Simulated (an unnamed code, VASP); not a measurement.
## Ga4Sb3As (random alloy of the zinc-blende GaAs-GaSb line, x = 0.75) in two plane-wave programs

One calculation is typed for both programs; each brings its own data sets. How far apart do they land? Of the first pair: The structure shown is the start of the unnamed-code relaxation below; VASP solves that cell, so the two are compared at the walk's first step.

Program: the unnamed code. Level of theory: plane waves, with VASP 6.6.1 beside it; PBE. Results are calculated unless marked as measured.

### 1. The structure

The cell holds 64 atoms: 32 Ga, 8 As and 24 Sb. Cell: a = 12.190 Å, b = 12.190 Å, c = 12.190 Å, α = 90.0°, β = 90.0°, γ = 90.0°. It derives from GaSb. Zinc-blende GaAs-GaSb: 64 atoms, 24 of 32 As sites given to Sb at random, cell and internal coordinates interpolated linearly between the end members (Vegard's rule); (so at first; earlier steps may have moved the atoms), displaced by a Gaussian of 0.02 A. Lattice constants are starting values near those of PBE.

### 2. The unnamed code: relaxation, PBE

The unnamed code runs on its default PAW (the set named soft_2) files.

The two programs are compared at the cell with which this relaxation starts, whose forces are those of its first step.

File input.yaml:

```yaml
crystal:
  lattice:
    - [12.19, 0.0, 0.0]
    - [0.0, 12.19, 0.0]
    - [0.0, 0.0, 12.19]
  atoms:
    - { symbol: Ga, position: [0.00267, 0.999, 0.99913] }
    - { symbol: As, position: [0.12324, 0.12642, 0.12122] }
    - { symbol: Ga, position: [0.00286, 0.24875, 0.25052] }
    - { symbol: Sb, position: [0.12459, 0.3774, 0.37162] }
    - { symbol: Ga, position: [0.24947, 0.99937, 0.25186] }
    - { symbol: Sb, position: [0.3732, 0.12472, 0.37356] }
    - { symbol: Ga, position: [0.25007, 0.25096, 0.99819] }
    - { symbol: As, position: [0.37688, 0.37648, 0.12582] }
    - { symbol: Ga, position: [0.00148, 0.99888, 0.4998] }
    - { symbol: As, position: [0.12346, 0.12456, 0.62587] }
    - { symbol: Ga, position: [0.99887, 0.24935, 0.74887] }
    - { symbol: Sb, position: [0.12361, 0.3739, 0.87498] }
    - { symbol: Ga, position: [0.24817, 0.00038, 0.75272] }
    - { symbol: As, position: [0.37622, 0.12469, 0.87354] }
    - { symbol: Ga, position: [0.24877, 0.25278, 0.50008] }
    - { symbol: Sb, position: [0.37395, 0.37531, 0.62845] }
    - { symbol: Ga, position: [0.0002, 0.50101, 0.00049] }
    - { symbol: Sb, position: [0.12442, 0.62313, 0.12443] }
    - { symbol: Ga, position: [0.99966, 0.75096, 0.25138] }
    - { symbol: As, position: [0.12653, 0.87547, 0.37645] }
    - { symbol: Ga, position: [0.24876, 0.50206, 0.25084] }
    - { symbol: Sb, position: [0.37451, 0.6258, 0.37488] }
    - { symbol: Ga, position: [0.25186, 0.75249, 0.00359] }
    - { symbol: Sb, position: [0.37271, 0.87263, 0.12417] }
    - { symbol: Ga, position: [0.00026, 0.50144, 0.50052] }
    - { symbol: Sb, position: [0.12168, 0.6245, 0.62636] }
    - { symbol: Ga, position: [0.00038, 0.75125, 0.74964] }
    - { symbol: Sb, position: [0.12467, 0.87531, 0.87567] }
    - { symbol: Ga, position: [0.25033, 0.5002, 0.7489] }
    - { symbol: As, position: [0.37562, 0.6252, 0.87685] }
    - { symbol: Ga, position: [0.25197, 0.7503, 0.49938] }
    - { symbol: Sb, position: [0.37395, 0.87569, 0.62513] }
    - { symbol: Ga, position: [0.49944, 7.0e-05, 0.99898] }
    - { symbol: Sb, position: [0.62615, 0.12427, 0.12701] }
    - { symbol: Ga, position: [0.50066, 0.25097, 0.2482] }
    - { symbol: Sb, position: [0.62528, 0.37622, 0.37344] }
    - { symbol: Ga, position: [0.74956, 5.0e-05, 0.24775] }
    - { symbol: Sb, position: [0.87552, 0.12639, 0.37359] }
    - { symbol: Ga, position: [0.75058, 0.24785, 0.99994] }
    - { symbol: Sb, position: [0.87235, 0.37684, 0.12567] }
    - { symbol: Ga, position: [0.49996, 0.99873, 0.50209] }
    - { symbol: Sb, position: [0.62823, 0.12195, 0.62703] }
    - { symbol: Ga, position: [0.50267, 0.25055, 0.74803] }
    - { symbol: Sb, position: [0.62642, 0.3747, 0.87401] }
    - { symbol: Ga, position: [0.74798, 0.0009, 0.7513] }
    - { symbol: Sb, position: [0.87398, 0.12585, 0.87312] }
    - { symbol: Ga, position: [0.75132, 0.25008, 0.49969] }
    - { symbol: Sb, position: [0.87483, 0.37643, 0.62623] }
    - { symbol: Ga, position: [0.50087, 0.50023, 0.00013] }
    - { symbol: As, position: [0.62601, 0.62538, 0.12612] }
    - { symbol: Ga, position: [0.49949, 0.74601, 0.2517] }
    - { symbol: As, position: [0.62859, 0.87572, 0.37484] }
    - { symbol: Ga, position: [0.74978, 0.4998, 0.25003] }
    - { symbol: Sb, position: [0.87316, 0.62415, 0.37336] }
    - { symbol: Ga, position: [0.75041, 0.74951, 0.00081] }
    - { symbol: Sb, position: [0.87471, 0.87662, 0.12535] }
    - { symbol: Ga, position: [0.50359, 0.49689, 0.49894] }
    - { symbol: Sb, position: [0.62648, 0.62915, 0.62459] }
    - { symbol: Ga, position: [0.50007, 0.74963, 0.75218] }
    - { symbol: Sb, position: [0.62453, 0.87612, 0.87448] }
    - { symbol: Ga, position: [0.74791, 0.50051, 0.75083] }
    - { symbol: Sb, position: [0.87712, 0.62482, 0.87399] }
    - { symbol: Ga, position: [0.75092, 0.75039, 0.50046] }
    - { symbol: Sb, position: [0.87488, 0.8769, 0.62561] }
kpoints:
  mp_grid: { grid: [1, 1, 1] }
hamiltonian:
  xc: pbe
scf:
  occupations: { method: gaussian, width: 0.05 }
output:
  forces: true
relax:
  f_tol: 0.05
  max_steps: 150
  cell: {}
```

The run is started by

```sh
$ dft run input.yaml --threads 4 --pin off --max-ram 8192MiB --backend cpu --events-out ev --progress --plain --runs-dir out
```

Numbers of over 12 decimals in the logs are rounded to 6 here.

The program printed:

```text
Engine: dft, aarch64-unknown-linux-gnu
Pseudopotentials: kind: paw
Pseudopotential: Ga, paw, valence charge 13, recommended cutoff 420 eV (normal), Ga.paw
Pseudopotential: As, paw, valence charge 15, recommended cutoff 420 eV (normal), As.paw
Pseudopotential: Sb, paw, valence charge 15, recommended cutoff 420 eV (normal), Sb.paw
Functional definition: PBE
  parameter kappa = 0.804
  parameter beta = 0.066725
  exchange = pbe_x(kappa = kappa, mu = beta*pi^2/3)
  correlation = pbe_c(beta = beta)
Crystal: 64 atoms, lattice volume = 1811.386 Å³
Basis set: ecut = 420 eV, 35513 PW (Γ), exchange–correlation on 180×180×180 points (8 copies of the dense FFT grid, shifted against one another)
Bands: 538, of which v1, the nominal top of the filled ones, is band 448 counted from 1 (447 counted from 0)
Symmetry: 1 space group operations
Space group: P1 (ITA 1), of the structure as read, at distance tolerance 1.2e-4 Å
k-points: 1
Non-local potential: Ga, projectors of the file, l = 0: 2, l = 1: 2, l = 2: 3, l = 3: 1
Non-local potential: As, projectors of the file, l = 0: 2, l = 1: 2, l = 2: 3, l = 3: 1
Non-local potential: Sb, projectors of the file, l = 0: 2, l = 1: 2, l = 2: 2, l = 3: 2
PAW form: soft (Blöchl's): semilocal exchange-correlation on the pseudo side does not see the compensation charge
PAW one-centre angular grid: Ga, 590 points (default); XC on 64 Gauss nodes
PAW one-centre angular grid: As, 590 points (default); XC on 64 Gauss nodes
PAW one-centre angular grid: Sb, 590 points (default); XC on 64 Gauss nodes
Initial density: superposition of atomic densities (neutral atoms: chi_scale 0, normalization atom), corrected by the library's trained network
Initial wavefunctions: pseudopotential atomic-orbital guess
Functional: x = pbe(κ = 0.804, μ = 0.219515), c = pbe(β = 0.066725)
SCF iter   1: F=—  HF=-315537.815825 eV  |F-HF|=—  |Δ(HF+E_count)|=         —  Δρ=1.29e-3  dr2=5.73e-2  ethr=1.77e-3  ⟨swp⟩=6.0  Hψ=1943  notcnv=0
preconditioner: auto → LDOS  [metal: Δε(μ)=0.033 eV  Ē_g=13.757 eV  σ=0.050 eV  W_gap=0.35  n_scr=460 (ndim 8)  ℏωp=20.9 eV  f_vac=0.104  D(μ)=54.15/eV (n_scr^D=388)  β→1.0]
SCF iter   2: F=—  HF=-315537.771739 eV  |F-HF|=—  |Δ(HF+E_count)|=   4.41e-2  Δρ=1.26e-3  dr2=2.51e-2  ethr=6.39e-6  ⟨swp⟩=2.0  Hψ=1070  notcnv=0  defer=75
SCF iter   3: F=—  HF=-315537.761847 eV  |F-HF|=—  |Δ(HF+E_count)|=   9.89e-3  Δρ=3.23e-4  dr2=4.86e-3  ethr=2.80e-6  ⟨swp⟩=2.0  Hψ=882  notcnv=0  defer=75
SCF iter   4: F=—  HF=-315537.760582 eV  |F-HF|=—  |Δ(HF+E_count)|=   1.26e-3  Δρ=1.44e-4  dr2=1.71e-3  ethr=5.43e-7  ⟨swp⟩=2.0  Hψ=742  notcnv=0  defer=75
SCF iter   5: F=—  HF=-315537.760368 eV  |F-HF|=—  |Δ(HF+E_count)|=   2.14e-4  Δρ=8.90e-5  dr2=6.59e-4  ethr=1.91e-7  ⟨swp⟩=2.0  Hψ=522  notcnv=0  defer=75
SCF iter   6: F=—  HF=-315537.760268 eV  |F-HF|=—  |Δ(HF+E_count)|=   9.95e-5  Δρ=5.56e-5  dr2=1.81e-4  ethr=7.36e-8  ⟨swp⟩=2.0  Hψ=742  notcnv=0  defer=75
SCF iter   7: F=—  HF=-315537.760243 eV  |F-HF|=—  |Δ(HF+E_count)|=   2.53e-5  Δρ=2.16e-5  dr2=3.04e-5  ethr=2.02e-8  ⟨swp⟩=2.0  Hψ=839  notcnv=0  defer=75
SCF iter   8: F=—  HF=-315537.762027 eV  |F-HF|=—  |Δ(HF+E_count)|=   1.78e-3  Δρ=9.97e-6  dr2=5.39e-6  ethr=3.39e-9  ⟨swp⟩=2.0  Hψ=741  notcnv=0  defer=75
SCF iter   9: F=—  HF=-315537.762027 eV  |F-HF|=—  |Δ(HF+E_count)|=   3.63e-7  Δρ=5.75e-6  dr2=2.50e-6  ethr=6.02e-10  ⟨swp⟩=2.0  Hψ=741  notcnv=0  defer=75
SCF iter  10: F=—  HF=-315537.762027 eV  |F-HF|=—  |Δ(HF+E_count)|=   3.51e-7  Δρ=3.05e-6  dr2=8.02e-7  ethr=2.79e-10  ⟨swp⟩=2.0  Hψ=741  notcnv=0  defer=75
SCF iter  11: F=—  HF=-315537.762027 eV  |F-HF|=—  |Δ(HF+E_count)|=   1.32e-7  Δρ=2.03e-6  dr2=2.46e-7  ethr=8.96e-11  ⟨swp⟩=2.0  Hψ=731  notcnv=0  defer=75
SCF iter  12: F=-315537.762027 eV  HF=-315537.762027 eV  |F-HF|=2.44e-8  |Δ(HF+E_count)|=   9.20e-9  Δρ=8.65e-7  dr2=2.99e-8  ethr=1.12e-11  ⟨swp⟩=4.0  Hψ=1533  notcnv=0
SCF 1 converged in 12 iterations: F = -315537.762027 eV  dr2 = 2.99e-8
  greatest PAW one-centre occupation: 0.999 electrons in one spin orbital (limit 2), on the As atom at site 1 (counted from 0), in its partial waves of l = 2
relax step   1: F+E_penalty+E_count = -315537.76202655 eV  Δ(F+E_penalty+E_count) = +0.000e0 eV  max|allowed force component| = 1.248e0 eV/Å  Δτ_max = 0.0000 Å  P = +1.683 GPa  Ω = 1811.386 Å³  (12 SCF iters, dr2 threshold 1.00e-7 eV, accepted)
Crystal: 64 atoms, lattice volume = 1888.554 Å³
Basis set: ecut = 420 eV, 36967 PW (Γ), exchange–correlation on 180×180×180 points (8 copies of the dense FFT grid, shifted against one another)
Initial density: handed on by an earlier stage of this run
Initial wavefunctions: those handed on with the density
iter 1 solved again at ethr=9.77e-5 eV; its pass at ethr=3.10e-3 eV (dr2=8.76e-1 eV) is discarded
[...]
atom  12  Sb     0.00601316    -0.00741838     0.00861765
  atom  13  Ga    -0.00825007     0.00680540    -0.00457191
  atom  14  As     0.00503325    -0.00838787     0.00660122
  atom  15  Ga    -0.00938243     0.00686429    -0.01102171
  atom  16  Sb     0.01419310    -0.00769211     0.00834574
  atom  17  Ga    -0.00871686     0.00597974    -0.01298795
  atom  18  Sb     0.01216509    -0.00775641     0.01155688
  atom  19  Ga    -0.00764721     0.00767765    -0.01182032
  atom  20  As     0.01039722    -0.00391636     0.00910640
  atom  21  Ga    -0.01142825     0.00573774    -0.00818632
  atom  22  Sb     0.00534514    -0.00640887     0.00914643
  atom  23  Ga    -0.01342484     0.00628908    -0.00970940
  atom  24  Sb     0.01226050    -0.00087572     0.00942449
  atom  25  Ga    -0.01023929     0.00410476    -0.01355908
  atom  26  Sb     0.01188121     0.00035640     0.00718868
  atom  27  Ga    -0.01169803     0.00832643    -0.01037441
  atom  28  Sb     0.01176396    -0.00632437     0.00442514
  atom  29  Ga    -0.01068113     0.00443120    -0.00983788
  atom  30  As     0.01225294    -0.00328485     0.01116640
  atom  31  Ga    -0.00841674     0.00203064    -0.00687431
  atom  32  Sb     0.00315661    -0.00611864     0.01054416
  atom  33  Ga    -0.01084437     0.00265907    -0.00853796
  atom  34  Sb     0.00749259    -0.00685826     0.01233881
  atom  35  Ga    -0.01194631     0.00496248    -0.00768640
[...]
atom  57  Ga    -0.01501070     0.00464726    -0.00797757
  atom  58  Sb     0.01642991    -0.00494408     0.00802853
  atom  59  Ga    -0.01290299     0.00513169    -0.00721431
  atom  60  Sb     0.01137606    -0.00321410     0.01198543
  atom  61  Ga    -0.01192550     0.00372166    -0.00924268
  atom  62  Sb     0.01034135    -0.00366264     0.00966993
  atom  63  Ga    -0.00735660     0.00695803    -0.00655977
  atom  64  Sb     0.00865784    -0.01484901     0.00904482
  max |Σ_I F_I| component: 1.02e-6 eV/Å
--- Stress (GPa, compression-positive) ---
        0.006555      -0.005426       0.019905
       -0.005426      -0.001227      -0.008616
        0.019905      -0.008616       0.016750
  P = ⅓ Tr σ = 0.0074 GPa (0.074 kbar)
--- Relaxed structure (7 steps of the walk, 5 accepted, 1 SCFs on fresh bases) ---
  F+E_penalty+E_count = -315540.05882727 eV   max|allowed force component| = 1.643e-2 eV/Å   (the final SCF, on the basis selected at the relaxed cell)
  cell:  # Å, volume = 1853.2028 Å³
    - [12.287724, 0.063500, -0.073250]
    - [0.063500, 12.301138, 0.067814]
    - [-0.073250, 0.067814, 12.261586]
  atoms:
    - { symbol: Ga, position: [0.00859015, 1.003991, 1.009583] }
    - { symbol: As, position: [0.128447, 0.125551, 0.124482] }
    - { symbol: Ga, position: [0.00718393, 0.241197, 0.243709] }
    - { symbol: Sb, position: [0.126671, 0.372157, 0.371196] }
    - { symbol: Ga, position: [0.240213, 0.998294, 0.249801] }
    - { symbol: Sb, position: [0.371162, 0.123972, 0.372994] }
    - { symbol: Ga, position: [0.256872, 0.244133, 1.007841] }
    - { symbol: As, position: [0.373912, 0.375584, 0.120370] }
    - { symbol: Ga, position: [0.013632, 1.000257, 0.500953] }
    - { symbol: As, position: [0.126963, 0.124127, 0.624123] }
    - { symbol: Ga, position: [1.010008, 0.243440, 0.744219] }
    - { symbol: Sb, position: [0.129850, 0.373349, 0.875790] }
    - { symbol: Ga, position: [0.252947, 0.011391, 0.750620] }
    - { symbol: As, position: [0.369430, 0.128442, 0.876612] }
    - { symbol: Ga, position: [0.246603, 0.242194, 0.508013] }
    - { symbol: Sb, position: [0.371796, 0.375042, 0.628664] }
    - { symbol: Ga, position: [0.00253426, 0.498009, 0.00108434] }
    - { symbol: Sb, position: [0.128405, 0.626746, 0.124450] }
    - { symbol: Ga, position: [1.009310, 0.756701, 0.257423] }
    - { symbol: As, position: [0.124789, 0.880866, 0.373959] }
    - { symbol: Ga, position: [0.259926, 0.490549, 0.244623] }
    - { symbol: Sb, position: [0.375508, 0.628325, 0.369696] }
    - { symbol: Ga, position: [0.258777, 0.743920, -0.00518158] }
    - { symbol: Sb, position: [0.373699, 0.876040, 0.124015] }
    - { symbol: Ga, position: [0.00227888, 0.499526, 0.498499] }
    - { symbol: Sb, position: [0.126114, 0.628280, 0.623928] }
    - { symbol: Ga, position: [0.000892186, 0.750858, 0.752782] }
    - { symbol: Sb, position: [0.127939, 0.880077, 0.874984] }
    - { symbol: Ga, position: [0.257499, 0.506653, 0.759150] }
    - { symbol: As, position: [0.376372, 0.624287, 0.878506] }
    - { symbol: Ga, position: [0.245743, 0.757004, 0.492861] }
    - { symbol: Sb, position: [0.373319, 0.877981, 0.623292] }
    - { symbol: Ga, position: [0.492123, 0.00596835, 0.994576] }
    - { symbol: Sb, position: [0.620176, 0.126497, 0.124018] }
    - { symbol: Ga, position: [0.491999, 0.255952, 0.244562] }
    - { symbol: Sb, position: [0.621801, 0.378378, 0.370271] }
    - { symbol: Ga, position: [0.744155, -0.00652639, 0.256838] }
    - { symbol: Sb, position: [0.876518, 0.122761, 0.373519] }
    - { symbol: Ga, position: [0.751219, 0.248653, 1.000514] }
    - { symbol: Sb, position: [0.873843, 0.376466, 0.124481] }
    - { symbol: Ga, position: [0.506546, 0.991211, 0.492781] }
    - { symbol: Sb, position: [0.621684, 0.123774, 0.623637] }
    - { symbol: Ga, position: [0.494156, 0.241166, 0.759399] }
    - { symbol: Sb, position: [0.618202, 0.377182, 0.877301] }
    - { symbol: Ga, position: [0.751857, -0.00281999, 0.752645] }
    - { symbol: Sb, position: [0.878780, 0.125801, 0.874026] }
    - { symbol: Ga, position: [0.750496, 0.248898, 0.499074] }
    - { symbol: Sb, position: [0.876308, 0.374347, 0.623094] }
    - { symbol: Ga, position: [0.494642, 0.504905, 0.00844621] }
    - { symbol: As, position: [0.620222, 0.626934, 0.124945] }
    - { symbol: Ga, position: [0.511971, 0.750463, 0.249322] }
    - { symbol: As, position: [0.623960, 0.873911, 0.371503] }
    - { symbol: Ga, position: [0.744950, 0.507568, 0.243827] }
    - { symbol: Sb, position: [0.873733, 0.630393, 0.371954] }
    - { symbol: Ga, position: [0.743656, 0.743828, 0.00948937] }
    - { symbol: Sb, position: [0.873840, 0.876286, 0.127415] }
    - { symbol: Ga, position: [0.499016, 0.498019, 0.501826] }
    - { symbol: Sb, position: [0.621177, 0.628218, 0.624880] }
    - { symbol: Ga, position: [0.492027, 0.743634, 0.757252] }
    - { symbol: Sb, position: [0.619751, 0.874545, 0.876307] }
    - { symbol: Ga, position: [0.749972, 0.496750, 0.751033] }
    - { symbol: Sb, position: [0.870915, 0.626861, 0.876223] }
    - { symbol: Ga, position: [0.745189, 0.756133, 0.495371] }
    - { symbol: Sb, position: [0.876204, 0.878970, 0.620840] }
```

Wall time 4.7 min (4 threads of Arm Neoverse V1, shared host); peak memory 3 GiB.

The column dr2 measures how far the density is from self-consistency, as an energy; F and HF (Harris–Foulkes) agree once it is small.

[end of part 1 of 2]

[Lines on the potential files, build, host, timing and source positions are cut from VASP's logs without a mark.]

[Logs are printed without paths, hosts, clocks, repeated set-up lines and the standing remarks that a program may print on its own settings, such as how far it seeks lower states.]

[Hosts, paths, dates, database ids (printed as entryN), source tags and the programs' standing remarks are cut or masked in the printed files.]

[VASP runs that did not converge can be left out without a line of their own.]
